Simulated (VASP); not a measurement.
# TiRuN2 (P4/mmm) in VASP: further runs

The runs below take TiRuN2 through relaxation of cell and atoms, with PBE.

All numbers are computed with VASP 6.6.1; they aren't measurements. Logs are shortened: lines on timing, memory, paths and dates and some standing lists are left out, and cuts for length are marked.

### Step 1. The crystal as given

Symmetry: P4/mmm, No. 123, tetragonal system. The conventional cell has a = 3.190 Å, b = 3.190 Å, c = 4.328 Å, α = 90.00°, β = 90.00°, γ = 90.00°. Ti (site symmetry 4/mmm) has 6 N at 2.16 to 2.26 Å as nearest neighbours. Ru (site symmetry 4/mmm) has 6 N at 2.16 to 2.26 Å as nearest neighbours. Around N (site symmetry 4/mmm) lie 2 Ti at 2.16 Å and 4 Ru at 2.26 Å. N (site symmetry 4/mmm) has 2 Ru at 2.16 Å and 4 Ti at 2.26 Å as nearest neighbours.

The cell was built by a generator and needn't be a form met in nature.

### Step 2. Relaxation of cell and atoms, PBE

Input file INCAR:

```
PREC     = Normal         # precision mode
ENCUT    = 520            # plane-wave cutoff, eV
EDIFF    = 1E-4           # SCF threshold, eV
ISMEAR   = 0              # smearing method
SIGMA    = 0.15           # smearing width, eV
LREAL    = False          # projectors in reciprocal space
LASPH    = True           # aspherical terms in the spheres
NELM     = 60             # most SCF steps
ALGO     = Fast           # electronic algorithm
ISIF     = 3              # what is computed and relaxed
LWAVE    = False          # write WAVECAR
LCHARG   = False          # write CHGCAR
GGA      = PE             # functional
IBRION   = 2              # ionic algorithm
NSW      = 24             # ionic steps
EDIFFG   = -0.08          # ionic threshold
```

Input file KPOINTS:

```
Automatic mesh
0
Gamma
  5 5 4
```

Input file POSCAR:

```
TiRuN2
1.0
    3.1896716500      0.0000000000      0.0000000000
    0.0000000000      3.1896716500      0.0000000000
    0.0000000000      0.0000000000      4.3279305300
Ti Ru N
1 1 2
Direct
    0.5000000000      0.5000000000      0.5000000000
    0.0000000000      0.0000000000      0.0000000000
    0.5000000000      0.5000000000      0.0000000000
    0.0000000000      0.0000000000      0.5000000000
```

Potentials or basis: VASP PAW PBE potentials, release 64 (Ti_sv, Ru_pv, N).

Run with:

```bash
> cat potpaw_PBE.64/Ti_sv/POTCAR potpaw_PBE.64/Ru_pv/POTCAR potpaw_PBE.64/N/POTCAR > POTCAR
> mpirun -np 1 vasp_std > vasp.out
```

OUTCAR:

```text
PREC = Normal
   ENCUT = 520
   EDIFF = 1E-4
   ISMEAR = 0
   LREAL = False
   LASPH = True
   NELM = 60
   ISIF = 3
   GGA = PE
   IBRION = 2
   NSW = 24
   EDIFFG = -0.08

 ion  position               nearest neighbor table
   1  0.500  0.500  0.500-   3 2.16   3 2.16   4 2.26   4 2.26   4 2.26   4 2.26   2 3.13   2 3.13
                             2 3.13   2 3.13   2 3.13   2 3.13   2 3.13   2 3.13
   2  0.000  0.000  0.000-   4 2.16   4 2.16   3 2.26   3 2.26   3 2.26   3 2.26   1 3.13   1 3.13
                             1 3.13   1 3.13   1 3.13   1 3.13   1 3.13   1 3.13
   3  0.500  0.500  0.000-   1 2.16   1 2.16   2 2.26   2 2.26   2 2.26   2 2.26
   4  0.000  0.000  0.500-   2 2.16   2 2.16   1 2.26   1 2.26   1 2.26   1 2.26

  LATTYP: Found a simple tetragonal cell.
 ALAT       =     3.1896716500
 C/A-ratio  =     1.3568576972

  Lattice vectors:

 A1 = (   3.1896716500,   0.0000000000,   0.0000000000)
 A2 = (   0.0000000000,   3.1896716500,   0.0000000000)
 A3 = (   0.0000000000,   0.0000000000,   4.3279305300)

Analysis of symmetry for initial positions (statically):
=====================================================================
 Subroutine PRICEL returns:
 Original cell was already a primitive cell.

 Routine SETGRP: Setting up the symmetry group for a
 simple tetragonal supercell.

 Subroutine GETGRP returns: Found 16 space group operations
 (whereof 16 operations were pure point group operations)
 out of a pool of 16 trial point group operations.

The static configuration has the point symmetry D_4h.

Analysis of symmetry for dynamics (positions and initial velocities):
=====================================================================
 Subroutine PRICEL returns:
 Original cell was already a primitive cell.

 Routine SETGRP: Setting up the symmetry group for a
 simple tetragonal supercell.

 Subroutine GETGRP returns: Found 16 space group operations
 (whereof 16 operations were pure point group operations)
 out of a pool of 16 trial point group operations.

The dynamic configuration has the point symmetry D_4h.

 Subroutine INISYM returns: Found 16 space group operations
 (whereof 16 operations are pure point group operations),
 and found     1 'primitive' translations

----------------------------------------------------------------------------------------

                                     Primitive cell

  volume of cell :      44.0324

  direct lattice vectors                    reciprocal lattice vectors
     3.189671650  0.000000000  0.000000000     0.313511894  0.000000000  0.000000000
     0.000000000  3.189671650  0.000000000     0.000000000  0.313511894  0.000000000
     0.000000000  0.000000000  4.327930530     0.000000000  0.000000000  0.231057313

  length of vectors
     3.189671650  3.189671650  4.327930530     0.313511894  0.313511894  0.231057313

  position of ions in fractional coordinates (direct lattice)
     0.500000000  0.500000000  0.500000000
     0.000000000  0.000000000  0.000000000
     0.500000000  0.500000000  0.000000000
     0.000000000  0.000000000  0.500000000

  ion indices of the primitive-cell ions
   primitive index   ion index
                 1           1
                 2           2
                 3           3
                 4           4

----------------------------------------------------------------------------------------

 KPOINTS: Automatic mesh

Automatic generation of k-mesh.
 Grid dimensions read from file:
 generate k-points for:    5    5    4

 Generating k-lattice:

  Cartesian coordinates                     Fractional coordinates (reciprocal lattice)
     0.062702379  0.000000000  0.000000000     0.200000000  0.000000000  0.000000000
     0.000000000  0.062702379  0.000000000     0.000000000  0.200000000  0.000000000
     0.000000000  0.000000000  0.057764328     0.000000000  0.000000000  0.250000000

  Length of vectors
     0.062702379  0.062702379  0.057764328

  Shift w.r.t. Gamma in fractional coordinates (k-lattice)
     0.000000000  0.000000000  0.000000000

 Subroutine IBZKPT returns following result:
 ===========================================

 Found     18 irreducible k-points:

 Following reciprocal coordinates:
            Coordinates               Weight
  0.000000  0.000000  0.000000      1.000000
  0.200000  0.000000  0.000000      4.000000
  0.400000  0.000000  0.000000      4.000000
  0.200000  0.200000  0.000000      4.000000
  0.400000  0.200000  0.000000      8.000000
  0.400000  0.400000  0.000000      4.000000
[... 10 lines left out ...]
  0.400000  0.200000  0.500000      8.000000
  0.400000  0.400000  0.500000      4.000000
   k-points           NKPTS =     18   k-points in BZ     NKDIM =     18   number of bands    NBANDS=     22
   number of dos      NEDOS =    301   number of ions     NIONS =      4
   total plane-waves  NPLWV =   7776
   dimension x,y,z NGX =    18 NGY =   18 NGZ =   24
   dimension x,y,z NGXF=    36 NGYF=   36 NGZF=   48
   ions per type =               1   1   2
   NGX,Y,Z   is equivalent  to a cutoff of   9.38,  9.38,  9.22 a.u.
   NGXF,Y,Z  is equivalent  to a cutoff of  18.76, 18.76, 18.44 a.u.
 SYSTEM =  unknown system
   PREC   = normal    normal or accurate (medium, high low for compatibility)
   ISTART =      0    job   : 0-new  1-cont  2-samecut
   ICHARG =      2    charge: 1-file 2-atom 10-const
   ISPIN  =      1    spin polarized calculation?
   LNONCOLLINEAR =      F non collinear calculations
   LSORBIT =      F    spin-orbit coupling
   LASPH  =      T    aspherical Exc in radial PAW
   ENCUT  =  520.0 eV  38.22 Ry    6.18 a.u.   5.93  5.93  8.05*2*pi/ulx,y,z
   NELM   =     60;   NELMIN=  2; NELMDL= -5     # of ELM steps
   EDIFF  = 0.1E-03   stopping-criterion for ELM
   LREAL  =      F    real-space projection
   EDIFFG = -.8E-01   stopping-criterion for IOM
   NSW    =     24    number of steps for IOM
   IBRION =      2    ionic relax: 0-MD 1-quasi-New 2-CG
   NFREE  =      1    steps in history (QN), initial steepest desc. (CG)
   ISIF   =      3    stress and relaxation
   ISYM   =      2    0-nonsym 1-usesym 2-fastsym
   POTIM  = 0.5000    time-step for ionic-motion
   TEBEG  =    0.0;   TEEND  =   0.0 temperature during run
   PSTRESS=    0.0 pullay stress
   NELECT =      36.0000    total number of electrons
   NUPDOWN=      -1.0000    fix difference up-down
   EMIN   =  10.00;   EMAX   =-10.00  energy-range for DOS
   EFERMI =   0.00;   METHOD = LEGACY
   ISMEAR =     0;   SIGMA  =   0.15  broadening in eV -4-tet -1-fermi 0-gaus
   EFERMI_NEDOS =   21; number of points for ismear=-14 and -15
   IALGO  =     68    algorithm
   IMIX   =      4    mixing-type and parameters
     AMIX     =   0.40;   BMIX     =  1.00
     AMIX_MAG =   1.60;   BMIX_MAG =  1.00
  volume/ion in A,a.u.               =      11.01        74.29
  Fermi-wavevector in a.u.,A,eV,Ry     =   1.530799  2.892791 31.883164  2.343346
  Thomas-Fermi vector in A             =   2.638232
   LORBIT       =      0    0 simple, 1 ext, 2 COOP (PROOUT), +10 PAW based schemes
   GGA     = PE    functional components
   LHFCALC =     F    Hartree Fock is set to
   AEXX    =    0.0000 exact exchange contribution
   IVDW    =     0    specifies the selected vdW correction
   LEPSILON=     F    determine dielectric tensor
   LRPA    =     F    only Hartree local field effects (RPA)
 conjugate gradient relaxation of ions
 non-spin polarized calculation
 RMM-DIIS sequential band-by-band and
 Gauss-broadening in eV      SIGMA  =   0.15
  energy-cutoff  :      520.00
  volume of cell :       44.03
 maximum number of plane-waves:      1204
   NGX = 11   NGY = 11   NGZ = 17

--------------------------------------- Ionic step        1  -------------------------------------------

 number of electron      35.9999999 magnetization

 Free energy of the ion-electron system (eV)
  ---------------------------------------------------
  ext. energy  EPLUGINS =         0.00000000
  ---------------------------------------------------
  free energy    TOTEN  =       -35.22577570 eV

  energy without entropy =      -35.17885852  energy(sigma->0) =      -35.20231711

 E-fermi :   9.6649     XC(G=0): -12.6747

 val. band max:        9.6269792073   @ k =   0.4000   0.4000   0.5000
 cond. band min:       9.6714423632   @ k =   0.2000   0.0000   0.2500
 fundamental gap:      0.0444631559
 Fermi energy:         9.6648524403

 k-point     1 :       0.0000    0.0000    0.0000
  band No.  band energies     occupation
      1     -48.3511      2.00000
      2     -33.3676      2.00000
      3     -33.2665      2.00000
      4     -33.2665      2.00000
      5     -24.6437      2.00000
      6     -24.4661      2.00000
[... 14 lines left out ...]
     21       8.9247      2.00000
     22      13.4464      0.00000

 k-point     2 :       0.2000    0.0000    0.0000
  band No.  band energies     occupation
      1     -48.3464      2.00000
      2     -33.3641      2.00000
      3     -33.3027      2.00000
      4     -33.2623      2.00000
      5     -24.6395      2.00000
      6     -24.5257      2.00000
[... 655 lines left out ...]
 VOLUME and BASIS-vectors are now :
 -----------------------------------------------------------------------------
  energy-cutoff  :      520.00
  volume of cell :       39.22
      direct lattice vectors                 reciprocal lattice vectors
     3.022771753 -0.000000000 -0.000000000     0.330822200  0.000000000  0.000000000
    -0.000000000  3.022771753  0.000000000     0.000000000  0.330822200  0.000000000
    -0.000000000 -0.000000000  4.292428365     0.000000000 -0.000000000  0.232968361

 POSITION                                       TOTAL-FORCE (eV/Angst)
 -----------------------------------------------------------------------------------
      1.51139      1.51139      2.14621        -0.000000      0.000000      0.000000
      3.02277      3.02277      4.29243        -0.000000      0.000000      0.000000
      1.51139      1.51139      4.29243         0.000000     -0.000000      0.000000
      3.02277      3.02277      2.14621        -0.000000     -0.000000      0.000000
 -----------------------------------------------------------------------------------
    total drift:                                0.000000     -0.000000     -0.000000

  FREE ENERGIE OF THE ION-ELECTRON SYSTEM (eV)
  ---------------------------------------------------
  free  energy   TOTEN  =       -35.7312670384 eV

  energy  without entropy=      -35.7040263328  energy(sigma->0) =      -35.71764669

--------------------------------------- Ionic step        8  -------------------------------------------

 number of electron      36.0000029 magnetization

 Free energy of the ion-electron system (eV)
  ---------------------------------------------------
  ext. energy  EPLUGINS =         0.00000000
  ---------------------------------------------------
  free energy    TOTEN  =       -35.73210260 eV

  energy without entropy =      -35.70495980  energy(sigma->0) =      -35.71853120

 E-fermi :  11.5217     XC(G=0): -13.3638

 val. band max:       11.5151585871   @ k =   0.4000   0.4000   0.5000
 cond. band min:      11.5662562471   @ k =   0.2000   0.2000   0.5000
 fundamental gap:      0.0510976600
 Fermi energy:        11.5216995022

 k-point     1 :       0.0000    0.0000    0.0000
  band No.  band energies     occupation
      1     -46.3432      2.00000
      2     -31.7454      2.00000
      3     -31.7354      2.00000
      4     -31.7354      2.00000
      5     -22.7153      2.00000
      6     -22.4290      2.00000
[... 14 lines left out ...]
     21      10.5435      2.00000
     22      12.7968      0.00000

 k-point     2 :       0.2000    0.0000    0.0000
  band No.  band energies     occupation
      1     -46.3331      2.00000
      2     -31.8062      2.00000
      3     -31.7381      2.00000
      4     -31.7267      2.00000
      5     -22.7075      2.00000
      6     -22.5426      2.00000
[... 427 lines left out ...]
 VOLUME and BASIS-vectors are now :
 -----------------------------------------------------------------------------
  energy-cutoff  :      520.00
  volume of cell :       39.03
      direct lattice vectors                 reciprocal lattice vectors
     3.018199887 -0.000000000 -0.000000000     0.331323318  0.000000000  0.000000000
    -0.000000000  3.018199887  0.000000000     0.000000000  0.331323318  0.000000000
    -0.000000000 -0.000000000  4.285052451     0.000000000 -0.000000000  0.233369372

 POSITION                                       TOTAL-FORCE (eV/Angst)
 -----------------------------------------------------------------------------------
      1.50910      1.50910      2.14253         0.000000      0.000000      0.000000
      0.00000      0.00000      0.00000         0.000000      0.000000      0.000000
      1.50910      1.50910     -0.00000        -0.000000     -0.000000      0.000000
     -0.00000     -0.00000      2.14253        -0.000000     -0.000000      0.000000
 -----------------------------------------------------------------------------------
    total drift:                                0.000000     -0.000000     -0.000000

  FREE ENERGIE OF THE ION-ELECTRON SYSTEM (eV)
  ---------------------------------------------------
  free  energy   TOTEN  =       -35.7321025954 eV

  energy  without entropy=      -35.7049597999  energy(sigma->0) =      -35.71853120

 reached required accuracy - stopping structural energy minimisation
```

Wall time 39 s (1 thread of Intel Xeon 6975P-C (Granite Rapids), shared host); peak memory 0.14 GiB.

What came out:

| Property | Result |
| --- | --- |
| Free energy | -35.7321 eV |
| Relaxed volume | 9.76 Å³/atom |
| Relaxed cell | a = 3.018 Å, b = 3.018 Å, c = 4.285 Å, α = 90.00°, β = 90.00°, γ = 90.00° |
| Space group after relaxing (to 0.05 Å) | P4/mmm (No. 123) |
| Energy gained by relaxing | 126.6 meV/atom |
| Ionic steps | 8 |
| Pressure after relaxing | -0.2 GPa |
| Band gap on the k mesh | none (metal or under the smearing width) |

The path:
```tsv
step	energy change (eV)	largest force (eV/Å)	pressure (GPa)	volume (Å³)
1	0.0000	0.0000	-25.46	44.03
2	0.3344	0.0000	57.88	33.79
3	-0.4702	0.0000	-0.07	39.10
4	-0.4708	0.0000	0.82	38.98
5	-0.5044	0.0000	1.40	38.84
6	-0.5057	0.0000	1.21	38.86
7	-0.5055	0.0000	-1.28	39.22
8	-0.5063	0.0000	-0.20	39.03
```

Final structure:
```
CELL_PARAMETERS angstrom
3.01820 0.00000 0.00000
0.00000 3.01820 0.00000
0.00000 0.00000 4.28505
ATOMIC_POSITIONS crystal
Ti 0.50000 0.50000 0.50000
Ru 0.00000 0.00000 0.00000
N 0.50000 0.50000 0.00000
N 0.00000 0.00000 0.50000
```

Levels at points of the mesh, in eV from the Fermi level:
| k point | band 14 | band 15 | band 16 | band 17 | band 18 | band 19 | band 20 | band 21 | band 22 |
| --- | --- | --- | --- | --- | --- | --- | --- | --- | --- |
| (0.00, 0.00, 0.00) | -2.22 | -2.22 | -2.10 | -2.07 | -2.07 | -1.57 | -1.22 | -0.98 | 1.28 |
| (0.00, 0.00, 0.50) | -3.78 | -3.39 | -3.39 | -1.78 | -1.48 | 0.19 | 0.19 | 1.14 | 2.13 |

Caveat: the k mesh is coarse (spacing up to 0.39 Å⁻¹), so the values aren't converged; the relaxation stopped at a loose force limit of 0.08 eV/Å, so its end isn't a converged minimum.

### Step 3. Relaxation of cell and atoms, PBE

This run uses another cell than the first one, of 11.50 Å³/atom, 1.045 times its volume.

INCAR is that of step 2.

Input file KPOINTS:

```
Automatic mesh
0
Gamma
  5 5 3
```

Input file POSCAR:

```
TiRuN2
1.0
    3.0441584600      0.0000000000      0.0000000000
    0.0000000000      3.0441584600      0.0000000000
    0.0000000000      0.0000000000      4.9636326500
Ti Ru N
1 1 2
Direct
    0.0000000000      0.0000000000      0.0000000000
    0.5000000000      0.5000000000      0.5000000000
    0.5000000000      0.5000000000      0.8366583700
    0.5000000000      0.5000000000      0.1633416300
```

Potentials or basis: VASP PAW PBE potentials, release 64 (Ti_sv, Ru_pv, N).

Run with:

```bash
> cat potpaw_PBE.64/Ti_sv/POTCAR potpaw_PBE.64/Ru_pv/POTCAR potpaw_PBE.64/N/POTCAR > POTCAR
> mpirun -np 1 vasp_std > vasp.out
```

Run time: 78 s. Hardware: 1 thread of Intel Xeon 6975P-C (Granite Rapids), shared host; peak memory 0.14 GiB.

Results (log left out):

| Item | Value |
| --- | --- |
| Free energy | -33.2130 eV |
| Relaxed volume | 11.06 Å³/atom |
| Relaxed cell | a = 2.874 Å, b = 2.874 Å, c = 5.356 Å, α = 90.00°, β = 90.00°, γ = 90.00° |
| Space group after relaxing (to 0.05 Å) | P4/mmm (No. 123) |
| Energy gained by relaxing | 612.3 meV/atom |
| Ionic steps | 12 |
| Pressure after relaxing | -0.5 GPa |
| Largest force after relaxing | 0.053 eV/Å |
| Band gap on the k mesh | none (metal or under the smearing width) |

Forces on the atoms (eV/Å):
```
Ti   0.000  0.000  0.000
Ru   0.000  0.000  0.000
N    0.000  0.000  0.053
N    0.000  0.000 -0.053
```

Stress tensor (GPa, compression positive):
```
-0.76  0.00  0.00
 0.00 -0.76  0.00
 0.00  0.00  0.01
```

The path:
```csv
step,energy change (eV),largest force (eV/Å),pressure (GPa),volume (Å³)
1,0.0000,8.7061,23.00,46.00
2,4.2386,36.2447,24.77,55.68
3,-1.8563,3.4460,-15.61,49.81
4,-2.0968,1.7279,-15.72,49.07
5,-2.1980,0.6712,-12.33,48.05
6,-2.2029,0.2363,-12.92,48.22
7,-2.3358,2.5172,8.23,43.07
8,-2.3884,1.4723,-0.04,44.71
9,-2.4087,0.9597,5.77,42.90
10,-2.4411,0.0685,2.58,43.73
11,-2.4479,0.0443,-1.53,44.42
12,-2.4491,0.0529,-0.50,44.23
```

Final structure:
```cif
data_structure
_symmetry_space_group_name_H-M 'P 1'
_symmetry_Int_Tables_number 1
_cell_length_a 2.8738
_cell_length_b 2.8738
_cell_length_c 5.3559
_cell_angle_alpha 90.000
_cell_angle_beta 90.000
_cell_angle_gamma 90.000
_cell_volume 44.23
loop_
_atom_site_label
_atom_site_type_symbol
_atom_site_fract_x
_atom_site_fract_y
_atom_site_fract_z
_atom_site_occupancy
Ti1 Ti 0.00000 0.00000 0.00000 1
Ru1 Ru 0.50000 0.50000 0.50000 1
N1 N 0.50000 0.50000 0.86706 1
N2 N 0.50000 0.50000 0.13294 1
```

Levels at points of the mesh, in eV from the Fermi level:
```tsv
k point	band 15	band 16	band 17	band 18	band 19	band 20	band 21	band 22
(0.00, 0.00, 0.00)	-3.52	-3.51	-2.42	0.34	0.34	0.46	1.07	1.36
```

Caveat: the k mesh is coarse (spacing up to 0.42 Å⁻¹), so the values aren't converged; the relaxation stopped at a loose force limit of 0.08 eV/Å, so its end isn't a converged minimum.
